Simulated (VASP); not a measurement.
These are PBE GGA, VASP's PBE PAW potentials (set 64) (plane waves; VASP) values and carry that method's errors.

VASP ran on this input.

File POSCAR:
```
C31GeSi31
1
    8.7583314357     0.0000000000     0.0000000000
    0.0000000000     8.7583314357     0.0000000000
    0.0000000000     0.0000000000     8.7583314357
Si C Ge
31 31 1
Direct
  0.4984633761   0.9983329902   0.9985717095
  0.7491419618   0.2506311633   0.9980209876
  0.7491063347   0.9977834183   0.2508529974
  0.0008804654   0.9988936605   0.9990643993
  0.2482112432   0.2480565092   0.9982293334
  0.5005867740   0.4990725713   0.9972540827
  0.7516530168   0.7516562263   0.9982416401
  0.2482185084   0.9981201142   0.2483024289
  0.4892574653   0.2404886720   0.2407166559
  0.7593722504   0.5106079045   0.2406168907
  0.5006456816   0.9971039469   0.4993568704
  0.7592916644   0.2404284672   0.5107286942
  0.7516968395   0.9980521761   0.7518118622
  0.0014391317   0.5012593472   0.9985372780
  0.2492878464   0.7504308173   0.9984783781
  0.0020158577   0.2506105942   0.2508009337
  0.2466286195   0.4996523400   0.2489267873
  0.5000145744   0.7530858156   0.2488998745
  0.0014129543   0.9983114441   0.5014209184
  0.2465562455   0.2487155915   0.4999354319
  0.7510780938   0.7531271505   0.4999320170
  0.2492916005   0.9982150628   0.7506326099
  0.5000577694   0.2486772452   0.7533731506
  0.7511116991   0.4996756586   0.7533099936
  0.0016872102   0.7516238290   0.2482753237
  0.0026608995   0.4990509732   0.4993066306
  0.2491062756   0.7506296486   0.5006053807
  0.0016712743   0.2480479975   0.7517681828
  0.2490907639   0.5003095772   0.7509388887
  0.4993804277   0.7506614970   0.7508913828
  0.0015253029   0.7504112914   0.7506453016
  0.6261082676   0.1257344939   0.1259453478
  0.8740359232   0.3736146814   0.1259600008
  0.8740137214   0.1257253350   0.3738675112
  0.1244987614   0.1248132387   0.1250176512
  0.3748698978   0.3760638793   0.1247109518
  0.6236482802   0.6249084379   0.1247062928
  0.8749010481   0.8753378328   0.1250299703
  0.3748705770   0.1245638947   0.3763334992
  0.8752460273   0.6249540136   0.3762901655
  0.6236376388   0.1245359658   0.6251123997
  0.8752314674   0.3760657259   0.6250495119
  0.8749222212   0.1248281952   0.8755056472
  0.1244920868   0.6251326612   0.1239122963
  0.3746221797   0.8752436076   0.1239048794
  0.1252675259   0.3746011044   0.3749096782
  0.3715521220   0.6281364911   0.3679688030
  0.6250076980   0.8744347627   0.3749289824
  0.1244925726   0.1236174945   0.6253073928
  0.3716139110   0.3677192830   0.6284143466
  0.6319712151   0.6281360971   0.6283570576
  0.8760649568   0.8752405071   0.6253640682
  0.3746133223   0.1236340350   0.8754619290
  0.6250621198   0.3746859046   0.8746804051
  0.8760542699   0.6251927319   0.8754613675
  0.1247543501   0.8750513241   0.3749384795
  0.1255032514   0.6244429074   0.6247645998
  0.3752113025   0.8742329518   0.6247937650
  0.1246553286   0.3746578959   0.8752543432
  0.3751979555   0.6245535300   0.8744764632
  0.6249772044   0.8750854945   0.8752530470
  0.1251100572   0.8745647654   0.8748070295
  0.5022696110   0.4973490555   0.4977161015
```

INCAR:
```
! general
SYSTEM     = C31GeSi31
PREC       = Normal
ENCUT      = 400
LREAL      = Auto
LASPH      = .TRUE.
ISYM       = 0

! electronic loop
EDIFF      = 1E-6
NELM       = 100
NELMIN     = 4
ALGO       = Fast
LMAXMIX    = 4

! smearing
ISMEAR     = 0
SIGMA      = 0.05

! functional
GGA        = PE

! spin
ISPIN      = 2
MAGMOM     = 63*0.0317
NUPDOWN    = 2

! output
LWAVE      = .TRUE.
LCHARG     = .FALSE.
LORBIT     = 11

! other
LHYPERFINE = .TRUE.
```

**KPOINTS**
```
Automatic mesh
0
Gamma
1 1 1
0 0 0
```

POTCAR, in this order: Si C Ge (PBE.64 set). Program: vasp_gam. Read from the step before: WAVECAR.

Output of the run:

File OUTCAR:
```
 ion  position               nearest neighbor table
   1  0.498  0.998  0.999-  53 1.88  45 1.88  61 1.89  32 1.93   9 3.00  30 3.07  23 3.07  18 3.07
                            15 3.08  22 3.08   7 3.10   8 3.10   5 3.10  13 3.10   3 3.11   2 3.11
   2  0.749  0.251  0.998-  54 1.88  43 1.89  33 1.90  32 1.90  23 3.06  24 3.06   6 3.08  28 3.09
                            13 3.09  14 3.11   1 3.11   9 3.12  10 3.12   4 3.12  16 3.13   3 3.13
   3  0.749  0.998  0.251-  48 1.88  38 1.89  32 1.90  34 1.90  21 3.06  18 3.06  11 3.08   7 3.09
                            25 3.09  19 3.11   1 3.11  12 3.12   9 3.12   4 3.12   2 3.13  16 3.13
   4  0.001  0.999  0.999-  62 1.89  43 1.90  35 1.90  38 1.90  13 3.07  28 3.07   7 3.07  25 3.07
                             5 3.07   8 3.08  22 3.08  15 3.08  31 3.08  16 3.12   2 3.12   3 3.12
   5  0.248  0.248  0.998-  59 1.89  53 1.89  35 1.89  36 1.93   9 3.00  28 3.05   4 3.07  23 3.08
                            22 3.08  16 3.09  29 3.09   1 3.10   8 3.10  14 3.10  17 3.11   6 3.12
   6  0.501  0.499  0.997-  54 1.88  60 1.89  36 1.90  37 1.90  23 3.06  24 3.06   2 3.08  29 3.08
                            30 3.08   9 3.11  10 3.11  15 3.11   5 3.12   7 3.12  17 3.13  18 3.13
   7  0.752  0.752  0.998-  61 1.89  55 1.89  38 1.89  37 1.93  10 2.99  13 3.05   4 3.07  24 3.08
                            31 3.08   3 3.09  30 3.09   1 3.10  25 3.10  14 3.10  18 3.11   6 3.12
   8  0.248  0.998  0.248-  56 1.89  45 1.89  35 1.89  39 1.93   9 2.99  25 3.05   4 3.08  18 3.08
                            15 3.08  16 3.09  27 3.10  19 3.10   1 3.10   5 3.10  20 3.11  11 3.12
   9  0.489  0.240  0.241-  39 1.86  36 1.86  32 1.86   8 2.99   5 3.00   1 3.00  17 3.11  20 3.11
                            11 3.11   6 3.11   3 3.12   2 3.12
  10  0.759  0.511  0.241-  40 1.86  37 1.86  33 1.86  25 2.99   7 2.99  14 3.00  21 3.11  18 3.11
                            26 3.11   6 3.11   2 3.12  16 3.12
  11  0.501  0.997  0.499-  48 1.88  58 1.89  41 1.90  39 1.90  21 3.06  18 3.06   3 3.08  30 3.08
                            27 3.08  12 3.11   9 3.11  22 3.11   8 3.12  13 3.12  23 3.13  20 3.13
  12  0.759  0.240  0.511-  42 1.86  41 1.86  34 1.86  28 2.99  13 2.99  19 3.00  24 3.11  23 3.11
                            11 3.11  26 3.11   3 3.12  16 3.12
  13  0.752  0.998  0.752-  61 1.89  52 1.89  43 1.89  41 1.93  12 2.99   7 3.05   4 3.07  21 3.08
                            31 3.08   2 3.09  30 3.09  28 3.10   1 3.10  19 3.10  23 3.11  11 3.12
  14  0.001  0.501  0.999-  44 1.88  55 1.88  59 1.89  33 1.93  10 3.00  29 3.07  24 3.07  17 3.07
                            15 3.08  31 3.08   5 3.10  28 3.10  25 3.10   7 3.10  16 3.11   2 3.11
  15  0.249  0.750  0.998-  62 1.88  44 1.90  45 1.90  60 1.90  31 3.07  22 3.07   4 3.08  14 3.08
                             1 3.08  25 3.08   8 3.08  29 3.08  30 3.08  18 3.10  17 3.10   6 3.11
  16  0.002  0.251  0.251-  46 1.88  35 1.89  33 1.90  34 1.90  17 3.06  20 3.06  26 3.08   8 3.09
                             5 3.09  14 3.11  19 3.11  10 3.12  12 3.12   4 3.12   2 3.13   3 3.13
  17  0.247  0.500  0.249-  46 1.88  47 1.88  44 1.88  36 1.90  16 3.06  26 3.06  14 3.07  25 3.08
                            15 3.10  20 3.11   9 3.11   5 3.11  27 3.11   6 3.13  18 3.14
  18  0.500  0.753  0.249-  48 1.88  45 1.88  47 1.88  37 1.90   3 3.06  11 3.06   1 3.07   8 3.08
                            15 3.10  21 3.11  10 3.11   7 3.11  27 3.11   6 3.13  17 3.14
  19  0.001  0.998  0.501-  49 1.88  52 1.88  56 1.89  34 1.93  12 3.00  27 3.07  21 3.07  20 3.07
                            22 3.08  31 3.08  25 3.10   8 3.10  28 3.10  13 3.10   3 3.11  16 3.11
  20  0.247  0.249  0.500-  46 1.88  49 1.88  50 1.88  39 1.90  16 3.06  26 3.06  19 3.07  28 3.08
                            22 3.10  17 3.11   8 3.11   9 3.11  29 3.11  11 3.13  23 3.14
  21  0.751  0.753  0.500-  48 1.88  52 1.88  51 1.88  40 1.90   3 3.06  11 3.06  19 3.07  13 3.08
                            31 3.10  18 3.11  10 3.11  25 3.11  30 3.11  26 3.13  24 3.14
  22  0.249  0.998  0.751-  62 1.88  49 1.90  53 1.90  58 1.90  31 3.07  15 3.07   4 3.08  19 3.08
                             1 3.08   5 3.08  28 3.08  27 3.08  30 3.08  20 3.10  23 3.10  11 3.11
  23  0.500  0.249  0.753-  54 1.88  53 1.88  50 1.88  41 1.90   2 3.06   6 3.06   1 3.07   5 3.08
                            22 3.10  24 3.11  13 3.11  12 3.11  29 3.11  11 3.13  20 3.14
  24  0.751  0.500  0.753-  54 1.88  55 1.88  51 1.88  42 1.90   2 3.06   6 3.06  14 3.07   7 3.08
                            31 3.10  23 3.11  28 3.11  12 3.11  30 3.11  26 3.13  21 3.14
  25  0.002  0.752  0.248-  56 1.89  44 1.89  38 1.89  40 1.93  10 2.99   8 3.05   4 3.07  17 3.08
                            15 3.08   3 3.09  27 3.10  19 3.10   7 3.10  14 3.10  21 3.11  26 3.12
  26  0.003  0.499  0.499-  46 1.88  57 1.89  42 1.90  40 1.90  20 3.06  17 3.06  16 3.08  27 3.08
                            29 3.08  10 3.11  12 3.11  31 3.11  28 3.12  25 3.12  24 3.13  21 3.13
  27  0.249  0.751  0.501-  58 1.89  57 1.89  56 1.89  47 1.91  19 3.07  22 3.08  31 3.08  11 3.08
                            26 3.08  25 3.10   8 3.10  30 3.10  29 3.10  18 3.11  17 3.11
  28  0.002  0.248  0.752-  59 1.89  43 1.89  49 1.89  42 1.93  12 2.99   5 3.05   4 3.07  20 3.08
                            22 3.08   2 3.09  29 3.09  13 3.10  14 3.10  19 3.10  24 3.11  26 3.12
  29  0.249  0.500  0.751-  60 1.89  57 1.89  59 1.89  50 1.91  14 3.07  15 3.08  31 3.08   6 3.08
                            26 3.08   5 3.09  28 3.09  30 3.10  27 3.10  20 3.11  23 3.11
  30  0.499  0.751  0.751-  58 1.89  60 1.89  61 1.89  51 1.91   1 3.07  22 3.08  15 3.08   6 3.08
                            11 3.08   7 3.09  13 3.09  27 3.10  29 3.10  21 3.11  24 3.11
  31  0.002  0.750  0.751-  62 1.88  55 1.90  52 1.90  57 1.90  22 3.07  15 3.07   4 3.08  14 3.08
                            19 3.08  13 3.08   7 3.08  27 3.08  29 3.08  24 3.10  21 3.10  26 3.11
  32  0.626  0.126  0.126-   9 1.86   2 1.90   3 1.90   1 1.93
  33  0.874  0.374  0.126-  10 1.86   2 1.90  16 1.90  14 1.93
  34  0.874  0.126  0.374-  12 1.86   3 1.90  16 1.90  19 1.93
  35  0.124  0.125  0.125-   8 1.89   5 1.89  16 1.89   4 1.90
  36  0.375  0.376  0.125-   9 1.86  17 1.90   6 1.90   5 1.93
  37  0.624  0.625  0.125-  10 1.86  18 1.90   6 1.90   7 1.93
  38  0.875  0.875  0.125-   7 1.89  25 1.89   3 1.89   4 1.90
  39  0.375  0.125  0.376-   9 1.86  20 1.90  11 1.90   8 1.93
  40  0.875  0.625  0.376-  10 1.86  21 1.90  26 1.90  25 1.93
  41  0.624  0.125  0.625-  12 1.86  23 1.90  11 1.90  13 1.93
  42  0.875  0.376  0.625-  12 1.86  24 1.90  26 1.90  28 1.93
  43  0.875  0.125  0.876-  13 1.89  28 1.89   2 1.89   4 1.90
...
```

OSZICAR:
```
       N       E                     dE             d eps       ncg     rms          rms(c)
DAV:   1    -0.463978145031E+03   -0.46398E+03   -0.18830E-05   784   0.146E-02    0.337E-03
RMM:   2    -0.463978144086E+03    0.94498E-06   -0.63183E-06   638   0.612E-03    0.177E-03
RMM:   3    -0.463978143957E+03    0.12891E-06   -0.30230E-06   550   0.312E-03    0.885E-04
RMM:   4    -0.463978143994E+03   -0.37140E-07   -0.47197E-07   449   0.149E-03
   1 F= -.46397814E+03 E0= -.46397813E+03  d E =-.362260E-04  mag=     2.0000
```

File OUTCAR:
```
------------------------ aborting loop because EDIFF is reached ----------------------------------------
  FORCE on cell =-STRESS in cart. coord.  units (eV):
  Direction    XX          YY          ZZ          XY          YZ          ZX
  --------------------------------------------------------------------------------------
  Total       -2.9158919     -2.9402757     -2.9302209      1.9015738     -1.8973401      1.8726287
  in kB       -6.9537308     -7.0118805     -6.9879022      4.5348157     -4.5247192      4.4657883
  external PRESSURE =      -6.9845045 kB  Pullay stress =       0.0000000 kB
  volume of cell :      671.84
      direct lattice vectors                 reciprocal lattice vectors
     8.758331436  0.000000000  0.000000000     0.114176999  0.000000000  0.000000000
     0.000000000  8.758331436  0.000000000     0.000000000  0.114176999  0.000000000
     0.000000000  0.000000000  8.758331436     0.000000000  0.000000000  0.114176999
 POSITION                                       TOTAL-FORCE (eV/Angst)
 -----------------------------------------------------------------------------------
      4.36571      8.74373      8.74582         0.012956      0.000310     -0.002576
      6.56123      2.19511      8.74100        -0.002261      0.000271     -0.012077
      6.56092      8.73892      2.19705        -0.003502     -0.007475      0.002694
      0.00771      8.74864      8.75014        -0.005766      0.004066      0.009248
      2.17392      2.17256      8.74282        -0.009016      0.004479      0.009194
      4.38430      4.37104      8.73428         0.016768      0.000697      0.003139
      6.58323      6.58325      8.74293        -0.005230     -0.002606      0.008727
      2.17398      8.74187      2.17471        -0.004270     -0.003211      0.005205
      4.28508      2.10628      2.10828         0.007524     -0.002555     -0.001270
      6.65083      4.47207      2.10740        -0.007996     -0.006402     -0.002674
      4.38482      8.73297      4.37353         0.003241     -0.009631     -0.009888
      6.65013      2.10575      4.47313        -0.005316     -0.000475     -0.005829
      6.58361      8.74127      6.58462        -0.012146      0.007415      0.000401
      0.01260      4.39020      8.74552        -0.002737     -0.004917     -0.003361
      2.18335      6.57252      8.74500         0.002590      0.003878     -0.003125
      0.01766      2.19493      2.19660        -0.000063     -0.005489      0.002189
      2.16006      4.37612      2.18018        -0.005431      0.001754      0.001290
      4.37929      6.59578      2.17995         0.005681      0.005892      0.008462
      0.01238      8.74354      4.39161         0.001702     -0.001943     -0.003496
      2.15942      2.17833      4.37860         0.010360     -0.003408      0.001298
      6.57819      6.59614      4.37857        -0.014260      0.002577     -0.001992
      2.18338      8.74270      6.57429         0.001645     -0.002808      0.002874
      4.37967      2.17800      6.59829         0.002673      0.001310      0.001226
      6.57849      4.37633      6.59774        -0.015595      0.004241      0.007732
      0.01478      6.58297      2.17448         0.000078      0.005324      0.005821
      0.02331      4.37085      4.37309         0.005678      0.001303     -0.007804
      2.18176      6.57426      4.38447         0.001869     -0.001818     -0.013661
      0.01464      2.17249      6.58423        -0.002740      0.002782      0.001512
      2.18162      4.38188      6.57697         0.000824     -0.008580     -0.007020
      4.37374      6.57454      6.57656         0.013122     -0.003024     -0.006979
      0.01336      6.57235      6.57440        -0.000491      0.000564     -0.002605
      5.48366      1.10122      1.10307         0.002739      0.006304      0.007073
      7.65510      3.27224      1.10320        -0.002241      0.003096      0.002762
      7.65490      1.10114      3.27446        -0.001416      0.005264     -0.011046
      1.09040      1.09316      1.09495         0.000377     -0.001213     -0.002406
      3.28323      3.29369      1.09226        -0.006248      0.003113     -0.000185
      5.46212      5.47316      1.09222        -0.000414     -0.001676     -0.004570
      7.66267      7.66650      1.09505         0.000423     -0.005345      0.002192
      3.28324      1.09097      3.29605        -0.005442     -0.003596      0.002343
      7.66569      5.47355      3.29567         0.005845     -0.005245      0.003345
      5.46203      1.09073      5.47494         0.006997     -0.005708      0.005513
      7.66557      3.29371      5.47439         0.001707      0.001590      0.007960
      7.66286      1.09329      7.66797         0.000991     -0.000404     -0.000947
      1.09034      5.47512      1.08526         0.000174      0.001640     -0.003576
      3.28107      7.66567      1.08520        -0.009200      0.002047     -0.004149
      1.09713      3.28088      3.28358         0.003394      0.010215     -0.002267
      3.25418      5.50143      3.22279         0.007941     -0.007235      0.010725
      5.47402      7.65859      3.28375         0.006105     -0.000491     -0.004005
      1.09035      1.08268      5.47665        -0.003103      0.003523      0.012808
      3.25472      3.22061      5.50386        -0.008958      0.006010     -0.001199
      5.53501      5.50142      5.50336        -0.000258     -0.002351      0.001136
      7.67287      7.66565      5.47715         0.009193      0.001609      0.002357
      3.28099      1.08283      7.66759        -0.006595     -0.000123     -0.001929
      5.47450      3.28162      7.66074         0.003282     -0.005362     -0.003070
      7.67277      5.47565      7.66758         0.007303     -0.004258      0.000782
      1.09264      7.66399      3.28384        -0.003015     -0.002417     -0.001563
      1.09920      5.46908      5.47190        -0.001585      0.007787      0.004098
      3.28622      7.65682      5.47215        -0.004259      0.001021     -0.002157
      1.09177      3.28138      7.66577         0.003257      0.001856      0.002038
      3.28611      5.47005      7.65895        -0.007949     -0.002078      0.000736
      5.47376      7.66429      7.66576         0.004373     -0.002751      0.000742
      1.09576      7.65973      7.66185        -0.002180      0.007144      0.007528
      4.39904      4.35595      4.35916         0.008875      0.005512     -0.017723
 -----------------------------------------------------------------------------------
    total drift:                               -0.033906     -0.036189      0.019623
  FREE ENERGIE OF THE ION-ELECTRON SYSTEM (eV)
  ---------------------------------------------------
  free  energy   TOTEN  =      -463.9781439942 eV

  energy  without entropy=     -463.9781077681  energy(sigma->0) =     -463.97812588

 total charge

# of ion       s       p       d       tot
------------------------------------------
    1        0.697   0.958   0.000   1.655
    2        0.695   0.962   0.000   1.658
    3        0.695   0.962   0.000   1.658
    4        0.694   0.961   0.000   1.655
    5        0.697   0.955   0.000   1.651
    6        0.695   0.962   0.000   1.657
    7        0.697   0.955   0.000   1.651
    8        0.697   0.955   0.000   1.651
    9        0.732   0.912   0.000   1.645
   10        0.732   0.912   0.000   1.645
   11        0.695   0.962   0.000   1.657
   12        0.732   0.913   0.000   1.645
   13        0.697   0.955   0.000   1.651
   14        0.697   0.958   0.000   1.655
   15        0.694   0.961   0.000   1.655
   16        0.695   0.963   0.000   1.658
   17        0.696   0.969   0.000   1.665
   18        0.696   0.969   0.000   1.665
   19        0.697   0.958   0.000   1.655
   20        0.696   0.969   0.000   1.666
   21        0.696   0.969   0.000   1.665
...
```
(Selected blocks of OUTCAR.)

OUTCAR:
```
 val. band max:        9.1003620120   @ k =   0.0000   0.0000   0.0000

 cond. band min:       9.3643810695   @ k =   0.0000   0.0000   0.0000


 Fermi energy:         9.2351667888

 spin component 1

 k-point     1 :       0.0000    0.0000    0.0000
  band No.  band energies     occupation
      1      -7.4885      1.00000
      2      -5.9739      1.00000
      3      -5.9734      1.00000
      4      -5.9650      1.00000
      5      -5.9643      1.00000
      6      -5.9127      1.00000
      7      -5.7141      1.00000
      8      -4.5962      1.00000
      9      -4.5953      1.00000
     10      -4.5844      1.00000
     11      -4.5824      1.00000
     12      -4.5475      1.00000
     13      -4.5341      1.00000
     14      -4.5337      1.00000
     15      -4.5263      1.00000
     16      -4.5110      1.00000
     17      -4.4846      1.00000
     18      -4.4841      1.00000
     19      -4.1913      1.00000
     20      -4.0039      1.00000
     21      -3.9776      1.00000
     22      -3.9771      1.00000
     23      -3.4869      1.00000
     24      -2.5828      1.00000
     25      -2.5820      1.00000
     26      -2.4559      1.00000
     27      -2.3629      1.00000
     28      -2.3511      1.00000
     29      -2.3505      1.00000
     30      -2.2987      1.00000
     31      -2.2983      1.00000
     32      -0.7890      1.00000
     33      -0.6676      1.00000
     34      -0.6326      1.00000
     35      -0.6318      1.00000
     36       0.0110      1.00000
     37       0.0761      1.00000
     38       0.0764      1.00000
     39       0.5199      1.00000
     40       0.7687      1.00000
     41       0.7816      1.00000
     42       0.7822      1.00000
     43       0.8325      1.00000
     44       0.8327      1.00000
     45       0.8355      1.00000
     46       1.7962      1.00000
     47       1.7965      1.00000
     48       1.7987      1.00000
     49       1.8516      1.00000
...
```

At this cut-off the stress carries a Pulay error, which pulls relaxed volumes low.  The supercell is sampled at Γ alone, which is coarse: total energies, pressure and levels can be off, energies of defects by several tenths of an eV.

The cell is a supercell with a defect, built from SiC (zinc blende): Ge_Si-vac_C.  It is neutral, and NUPDOWN = 2 holds its total moment at 2 μB: the energy and levels are those of this imposed triplet, which need not be the ground state.
